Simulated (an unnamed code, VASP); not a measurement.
# Cross-check of Al31P33 (P_Al) between VASP and the unnamed code, part 2 of 2

Aim: how closely do two programs agree when they are given the same cell, functional and k mesh? The cell is taken from a series of runs on this material, whose earlier steps may have relaxed, scaled, displaced or heated it; both programs get it as it stands.

VASP 6.6.1 and the unnamed code.

So far: Starting point; the unnamed code: single point, HSE06.

**3. VASP: single point, HSE06**

Level of this step: HSE06; plane waves and PAW (Al, P) (VASP).

The same cell, functional, mesh and smearing now go to VASP, with its own data sets.

Lines of VASP's logs that name or quote its potential files are left out.

The run reads the wave functions of an earlier VASP run, which isn't shown here.

Input file INCAR:

```
SYSTEM = Al31P33
PREC = Accurate
ENCUT = 400
EDIFF = 1E-06
NELM = 100
ISMEAR = -1
SIGMA = 0.01
LREAL = Auto
ALGO = Normal
LHFCALC = .TRUE.
AEXX = 0.25
GGA = PE
HFSCREEN = 0.208
LASPH = .TRUE.
NBANDS = 173
PRECFOCK = Fast
LORBIT = 11
LWAVE = .FALSE.
LCHARG = .FALSE.
ISIF = 2
```

Input file POSCAR:

```
Al31P33
1.0
   10.8674983406      0.0000000000      0.0000000000
    0.0000000000      0.0000000000    -10.8674983406
    0.0000000000     10.8674983406      0.0000000000
Al P
31 33
Direct
    0.9999581639      0.0003484947      0.0008166164
    0.0005699965      0.2503617621      0.2508882567
    0.2499166996      0.0008865104      0.2507956488
    0.2499437798      0.2505226290      0.0013338886
    0.9998624045      0.0003096572      0.5009579893
    0.9996072142      0.2504752847      0.7507671385
    0.2501123910      0.9999613352      0.7508757662
    0.2500566221      0.2503791695      0.5014061576
    0.9998602128      0.5004007826      0.0010001062
    0.9994053068      0.7502807626      0.2509538201
    0.2500921791      0.5010938194      0.2509662355
    0.2499539828      0.7503464997      0.0004055145
    0.9999950461      0.5004031840      0.5009186795
    0.0005382908      0.7504726411      0.7509804848
    0.2500502758      0.4997598545      0.7507836044
    0.2500158127      0.7503861004      0.5001678728
    0.4998739013      0.0003700735      0.0010781573
    0.5009057749      0.2502569514      0.2509013985
    0.7500721815      0.9997863459      0.2510329385
    0.7500453137      0.2503726970      0.0004676944
    0.4998421011      0.0003887193      0.5008576913
    0.4994558680      0.2506515317      0.7506353997
    0.7498129076      0.0010011385      0.7509641289
    0.7499091485      0.2504789559      0.5000683639
    0.5000214294      0.5002892140      0.0008759937
    0.4991837031      0.7500647958      0.2512049012
    0.7498834781      0.4995453786      0.2511891476
    0.7498320498      0.7504268930      0.0014493352
    0.5006213548      0.7503444847      0.7509680674
    0.7501384686      0.5012293243      0.7509511426
    0.7496768575      0.7502417758      0.5019385103
    0.1254290112      0.1257602607      0.3760593985
    0.1254831600      0.3756106697      0.1264357342
    0.3750547768      0.1259883514      0.1264073598
    0.3740154970      0.3741577662      0.3745592607
    0.1250730063      0.1254609530      0.8757578460
    0.1250269674      0.3754086433      0.6258081264
    0.3750279194      0.1254579429      0.6258344370
    0.3749889206      0.3753840058      0.8758421614
    0.1249418400      0.6253678121      0.3758980692
    0.1249488098      0.8752280837      0.1259565667
    0.3750046048      0.6253243177      0.1257808812
    0.3748640080      0.8754606453      0.3758049529
    0.1254489064      0.6252101715      0.8753772997
    0.1255901804      0.8749066425      0.6258209564
    0.3739894178      0.6265855222      0.6269429029
    0.3751174146      0.8749159850      0.8755177154
    0.6250832890      0.1251789042      0.3759248391
    0.6250980913      0.3753394096      0.1258726636
    0.8749417568      0.1253656013      0.1260420018
    0.8751468774      0.3753109575      0.3758905756
    0.6247042366      0.1259970841      0.8754418033
    0.6261326118      0.3748106557      0.6266252916
    0.8743155074      0.1259862764      0.6257745743
    0.8745208865      0.3754632815      0.8753608634
    0.6257261366      0.6258945881      0.3754140453
    0.6247311894      0.8747587217      0.1267161232
    0.8742400425      0.6252661791      0.1265480759
    0.8743083824      0.8745721014      0.3761925321
    0.4997459455      0.5002620128      0.5010192109
    0.6250061738      0.6253794718      0.8759918216
    0.6247869257      0.8755197761      0.6260161695
    0.8751858335      0.6254985433      0.6260000808
    0.8747319230      0.8753625985      0.8757883068
```

Input file KPOINTS:

```
Automatic mesh
0
Gamma
1 1 1
0 0 0
```

The projector-augmented-wave data sets are Al and P (PBE family, release 64).

Run with:

```console
> export OMP_NUM_THREADS=3
> mpirun -np 1 vasp_gam
```

Numbers of over 12 decimals in the logs are rounded to 6 here.

Log:

```text
[banner, memory and clock lines left out]
running    1 mpi-ranks, on    1 nodes
[...]
Offloading initialized ...    1 GPUs detected
[...]
LDA part: xc-table for (Slater+PW92), standard interpolation
 found WAVECAR, reading the header
 POSCAR, INCAR and KPOINTS ok, starting setup
[...]
reading WAVECAR
 the WAVECAR file was read successfully
 initial charge from wavefunction
 entering main loop
       N       E                     dE             d eps       ncg     rms          rms(c)
DAV:   1    -0.380338919860E+03   -0.38034E+03   -0.15498E+01   444   0.692E+00    0.465E+01
DAV:   2    -0.380449423975E+03   -0.11050E+00   -0.40000E-01   415   0.139E+00    0.320E+01
DAV:   3    -0.380433684933E+03    0.15739E-01   -0.15882E-02   423   0.243E-01    0.200E+01
DAV:   4    -0.380427352048E+03    0.63329E-02   -0.35304E-03   388   0.976E-02    0.118E+01
[...]
DAV:  10    -0.380423904925E+03    0.91571E-05   -0.32109E-06   287   0.362E-03    0.413E-01
DAV:  11    -0.380423903641E+03    0.12837E-05   -0.12174E-06   231   0.261E-03    0.239E-01
DAV:  12    -0.380423904014E+03   -0.37317E-06   -0.58565E-07   231   0.188E-03
   1 F= -.38042390E+03 E0= -.38042390E+03  d E =-.991238E-12
```

From OUTCAR (step 3):

```text
  Total       18.4098994     18.3826131     18.3994096      0.0379474     -0.1408635      0.0630350
  in kB       22.9812290     22.9471673     22.9681345      0.0473700     -0.1758411      0.0786871
  external PRESSURE =      22.9655102 kB  Pullay stress =       0.0000000 kB

 POSITION                                       TOTAL-FORCE (eV/Angst)
 -----------------------------------------------------------------------------------
     10.86704      0.00887     -0.00379        -0.001237      0.001206     -0.000882
      0.00619      2.72653     -2.72081        -0.002901      0.000216      0.000890
      2.71597      2.72552     -0.00963         0.001672      0.000114      0.002770
      2.71626      0.01450     -2.72255         0.003882     -0.001043      0.005022
     10.86600      5.44416     -0.00337        -0.004353      0.003327      0.003289
     10.86323      8.15896     -2.72204        -0.006863     -0.000139      0.006781
      2.71810      8.16014    -10.86708         0.002956      0.000011     -0.000076
      2.71749      5.44903     -2.72100        -0.002452      0.003723     -0.002511
     10.86598      0.01087     -5.43810        -0.000588     -0.003066     -0.002777
     10.86104      2.72724     -8.15367         0.002395      0.001243     -0.000007
      2.71788      2.72738     -5.44564        -0.001959     -0.007072      0.000709
      2.71637      0.00441     -8.15439         0.002642      0.001252      0.002705
     10.86744      5.44373     -5.43813         0.000259     -0.000783     -0.000177
      0.00585      8.16128     -8.15576        -0.002633     -0.003788     -0.001534
[...]
-----------------------------------------------------------------------------------
    total drift:                                0.001353      0.024597     -0.004798

  FREE ENERGIE OF THE ION-ELECTRON SYSTEM (eV)
  ---------------------------------------------------
  free  energy   TOTEN  =      -380.4239040142 eV

  energy  without entropy=     -380.4239040142  energy(sigma->0) =     -380.42390401

[... 2 further parts left out ...]
```

The run ends at a pressure of 2.30 GPa, with forces up to 0.017 eV/Å.

**4. Differences**

Known differences besides the potentials themselves: exact exchange at q = 0 is treated differently, which shows on coarse meshes; VASP keeps PBE cores, the unnamed code makes them for the functional; the cutoff is 420 eV in the unnamed code and 400 eV in VASP (PREC = Accurate, projectors in real space); VASP takes a coarser grid for exact exchange (PRECFOCK = Fast). Total energies have different zeros and are not compared.

Both answers:

```tsv
quantity	unnamed code	VASP	difference
gap on the k mesh (eV)	0.777	0.797	-0.020
```

The largest component of a force difference here is 7 meV/Å. A gap on the mesh is an upper bound, since the band edges may lie between its points. VASP's last cycles still show a density residual of 2e-02, so its state may not be settled.

**5. Results**

| Quantity | Value |
| --- | --- |
| difference in gap on the k mesh (single point, HSE06) | -0.020 eV |

In words: The difference in gap on the k mesh is -0.020 eV (single point, HSE06), within the 0.08 eV picked in this series as the mark of a large difference. Such differences can come from data sets, numerical settings and the points named under the comparisons, not from the functional's error against experiment.

[Lines on the potential files, build, host, timing and source positions are cut from VASP's logs without a mark.]

[Logs are printed without paths, hosts, clocks, repeated set-up lines and the standing remarks that a program may print on its own settings, such as how far it seeks lower states.]

[Hosts, paths, dates, database ids (printed as entryN), source tags and the programs' standing remarks are cut or masked in the printed files.]

[VASP runs that did not converge can be left out without a line of their own.]
